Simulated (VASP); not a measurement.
```xyz
2
Lattice="4.2224 0.0000 0.0000 0.0000 4.1886 0.0000 0.0000 0.0000 4.3025" Properties=species:S:1:pos:R:3 pbc="T T T"
Cs     0.0000     0.0000     0.0000
Br     2.1642     2.0943     2.1512
```

The base run (VASP): PBE GGA, plane waves, VASP's PBE PAW potentials (set 64). Settings: 400 eV cut-off, 6×6×6 Γ-centred mesh, Gaussian smearing of 0.050 eV, potentials Cs_sv Br.

The base run took about 20 core-seconds. The timings are rough (shared machines, no repeats); factors under 2 mean little.

Pressures at a finite cut-off, here 400 eV, hold a Pulay part, which wasn't tested here.

```
setting                                          cost over the base run  electronic steps  pressure (GPa)
-----------------------------------------------  ----------------------  ----------------  --------------
GGA = PS                                           within a factor of 2                12            0.10
base run                                                      reference                12            1.74
GGA = RP                                           within a factor of 2                13            3.42
GGA = AM                                           within a factor of 2                13            1.07
GGA removed, LMIXTAU = .TRUE., METAGGA = TPSS             about 6 times                17            1.44
GGA removed, LMIXTAU = .TRUE., METAGGA = R2SCAN           about 6 times                19            1.10
GGA removed, LMIXTAU = .TRUE., METAGGA = SCAN             about 6 times                19            0.87
```

Left out are runs that failed, have no time on record or changed the cell.

The compound is CsBr in the CsCl type structure. The cell was not relaxed at this level, it is distorted from the ideal structure.
